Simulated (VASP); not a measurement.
Level of theory: PBE GGA, VASP's PBE PAW potentials (set 64) (plane waves; VASP).

The input files of a VASP run:

### INCAR
```
ALGO  =  Normal
EDIFF  =  1E-6
EDIFFG  =  -0.01
ENCUT  =  400
GGA  =  PE
IBRION  =  2
ISIF  =  3
ISMEAR  =  1
ISPIN  =  2
LASPH  =  .TRUE.
LCHARG  =  .FALSE.
LMAXMIX  =  4
LORBIT  =  10
LREAL  =  .FALSE.
LWAVE  =  .FALSE.
NELM  =  100
NSW  =  60
PREC  =  Accurate
SIGMA  =  0.1
SYSTEM  =  Co
```

File KPOINTS:
```
K-points
0
G
  16 16 16
0 0 0
```

**POSCAR**
```
Co
1.0
  0.0000000000   1.7566550000   1.7566550000
  1.7566550000   0.0000000000   1.7566550000
  1.7566550000   1.7566550000   0.0000000000
Co
1
direct
  0.0000000000   0.0000000000   0.0000000000
```

POTCAR, in this order: Co (PBE.64 set). Program: vasp_std. The INCAR's line for the spin-polarised start is left out here.

The run has a spin-polarised start.

Q: Estimate the energy per atom (σ→0), cell moment, volume per atom, band gap (on the k-mesh).

A: 
The energy per atom (σ→0) comes out as -7.019 eV/atom and the cell moment is 1.60 μB. The band gap (on the k-mesh) is none (metal, semimetal or under 0.01 eV) and the volume per atom is 10.81 Å^3/atom.

**OSZICAR**
```
...
       N       E                     dE             d eps       ncg     rms          rms(c)
DAV:   1    -0.702026189689E+01   -0.11167E-02   -0.20209E-02  5462   0.239E+00    0.256E-01
DAV:   2    -0.701942132468E+01    0.84057E-03   -0.12108E-02  5514   0.162E+00    0.164E-01
DAV:   3    -0.701924784668E+01    0.17348E-03   -0.11854E-03  5490   0.545E-01    0.785E-02
DAV:   4    -0.701923163544E+01    0.16211E-04   -0.38096E-06  5530   0.229E-02    0.237E-02
DAV:   5    -0.701921826085E+01    0.13375E-04   -0.17348E-05  6959   0.324E-02    0.429E-03
DAV:   6    -0.701921863532E+01   -0.37447E-06   -0.13368E-07  2688   0.547E-03
   3 F= -.70192186E+01 E0= -.70192266E+01  d E =-.607608E-04  mag=     1.6017
```

The structure comes from a computed database's Co entry (Fm-3m); how it stands against other phases isn't given here. This run relaxes it. Symmetry was kept, so distortions that lower it aren't found.
